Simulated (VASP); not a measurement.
Level of theory: LDA (Ceperley-Alder, Perdew-Zunger), VASP's LDA PAW potentials (set 64) (plane waves; VASP).

VASP ran on this input.

File KPOINTS:
```
kpoints
0
G
  17 17 17
```

### POSCAR
```
TiN
1
    0.0000000000     2.0881107318     2.0881107318
    2.0881107318     0.0000000000     2.0881107318
    2.0881107318     2.0881107318     0.0000000000
Ti N
1 1
Direct
  0.0000000000   0.0000000000   0.0000000000
  0.5000000000   0.5000000000   0.5000000000
```

### INCAR
```
ALGO = Normal
EDIFF = 1E-7
ENCUT = 520
ISIF = 2
ISMEAR = -5
LASPH = .TRUE.
LCHARG = .TRUE.
LMAXMIX = 4
LORBIT = 11
LREAL = .FALSE.
LWAVE = .FALSE.
NEDOS = 601
NELM = 100
PREC = Accurate
SYSTEM = TiN
```

POTCAR, in this order: Ti_sv N (LDA.64 set). Program: vasp_std.

What VASP printed:

OSZICAR:
```
       N       E                     dE             d eps       ncg     rms          rms(c)
DAV:   1     0.141753138013E+03    0.14175E+03   -0.89448E+03  3960   0.168E+03
DAV:   2    -0.138884136493E+02   -0.15564E+03   -0.14893E+03  4116   0.419E+02
DAV:   3    -0.261452840842E+02   -0.12257E+02   -0.11996E+02  4808   0.115E+02
DAV:   4    -0.267134321811E+02   -0.56815E+00   -0.56491E+00  5492   0.232E+01
DAV:   5    -0.267272692988E+02   -0.13837E-01   -0.13838E-01  5084   0.328E+00    0.192E+01
DAV:   6    -0.220230024004E+02    0.47043E+01   -0.30809E+01  4724   0.723E+01    0.691E+00
DAV:   7    -0.217126752636E+02    0.31033E+00   -0.32279E+00  4604   0.234E+01    0.524E+00
DAV:   8    -0.217587949510E+02   -0.46120E-01   -0.96240E-01  4240   0.140E+01    0.380E+00
DAV:   9    -0.216770067332E+02    0.81788E-01   -0.21554E-01  4228   0.726E+00    0.102E+00
DAV:  10    -0.216752422614E+02    0.17645E-02   -0.75610E-02  4280   0.419E+00    0.700E-01
DAV:  11    -0.216727617821E+02    0.24805E-02   -0.10681E-02  4248   0.159E+00    0.123E-01
DAV:  12    -0.216726843560E+02    0.77426E-04   -0.95282E-04  6012   0.458E-01    0.384E-02
DAV:  13    -0.216726788179E+02    0.55381E-05   -0.95159E-05  4844   0.137E-01    0.857E-03
DAV:  14    -0.216726787537E+02    0.64209E-07   -0.34274E-06  4444   0.210E-02    0.230E-03
DAV:  15    -0.216726787271E+02    0.26625E-07   -0.23544E-07  4256   0.591E-03
   1 F= -.21672679E+02 E0= -.21672679E+02  d E =0.000000E+00
```

### OUTCAR
```
------------------------ aborting loop because EDIFF is reached ----------------------------------------
  FORCE on cell =-STRESS in cart. coord.  units (eV):
  Direction    XX          YY          ZZ          XY          YZ          ZX
  --------------------------------------------------------------------------------------
  Total       -0.0021473     -0.0021473     -0.0021473      0.0000000      0.0000000     -0.0000000
  in kB       -0.1889322     -0.1889322     -0.1889322      0.0000000      0.0000000     -0.0000000
  external PRESSURE =      -0.1889322 kB  Pullay stress =       0.0000000 kB
  volume of cell :       18.21
      direct lattice vectors                 reciprocal lattice vectors
     0.000000000  2.088110732  2.088110732    -0.239450903  0.239450903  0.239450903
     2.088110732  0.000000000  2.088110732     0.239450903 -0.239450903  0.239450903
     2.088110732  2.088110732  0.000000000     0.239450903  0.239450903 -0.239450903
 POSITION                                       TOTAL-FORCE (eV/Angst)
 -----------------------------------------------------------------------------------
      0.00000      0.00000      0.00000         0.000000      0.000000      0.000000
      2.08811      2.08811      2.08811         0.000000      0.000000     -0.000000
 -----------------------------------------------------------------------------------
    total drift:                                0.000000     -0.000000     -0.000000
  FREE ENERGIE OF THE ION-ELECTRON SYSTEM (eV)
  ---------------------------------------------------
  free  energy   TOTEN  =       -21.6726787271 eV

  energy  without entropy=      -21.6726787271  energy(sigma->0) =      -21.67267873

 total charge

# of ion       s       p       d       tot
------------------------------------------
    1        2.196   6.260   2.052  10.507
    2        1.236   2.506   0.000   3.742
--------------------------------------------------
tot          3.432   8.765   2.052  14.249
```
(Selected blocks of OUTCAR.)

**OUTCAR**
```
 val. band max:       11.8358903635   @ k =  -0.1765   0.1176   0.0000

 cond. band min:      11.7511363561   @ k =   0.1176   0.0000   0.0000


 Fermi energy:        11.8233680010

 k-point     1 :       0.0000    0.0000    0.0000
  band No.  band energies     occupation
      1     -45.2578      2.00000
      2     -21.5759      2.00000
      3     -21.5759      2.00000
      4     -21.5759      2.00000
      5      -5.2921      2.00000
      6       9.7652      2.00000
      7       9.7652      2.00000
      8       9.7652      2.00000
      9      11.1348      2.00000
     10      11.1348      2.00000
     11      11.1348      2.00000
     12      12.4197      0.00000

 k-point     2 :       0.0588    0.0000    0.0000
  band No.  band energies     occupation
      1     -45.2535      2.00000
      2     -21.6043      2.00000
      3     -21.5781      2.00000
      4     -21.5781      2.00000
      5      -5.2173      2.00000
      6       9.3375      2.00000
      7       9.4350      2.00000
      8       9.4350      2.00000
      9      11.2499      2.00000
     10      11.2499      2.00000
     11      11.3732      2.04759
     12      12.7571      0.00000

 k-point     3 :       0.1176    0.0000    0.0000
  band No.  band energies     occupation
      1     -45.2414      2.00000
      2     -21.6850      2.00000
      3     -21.5846      2.00000
      4     -21.5846      2.00000
      5      -4.9996      2.00000
      6       8.4579      2.00000
      7       8.7788      2.00000
      8       8.7788      2.00000
      9      11.4870      2.00000
     10      11.4870      2.41233
     11      11.7511      0.95512
     12      13.5328      0.00000

 k-point     4 :       0.1765    0.0000    0.0000
  band No.  band energies     occupation
      1     -45.2229      2.00000
      2     -21.8053      2.00000
      3     -21.5944      2.00000
      4     -21.5944      2.00000
      5      -4.6579      2.00000
      6       7.4364      2.00000
...
```

For a metal the tetrahedron method with Blöchl corrections gives inexact stress and forces.

The compound is TiN in the rock salt structure. It was relaxed first. The electron count is odd and the run is not spin-polarised, which forces a metal.
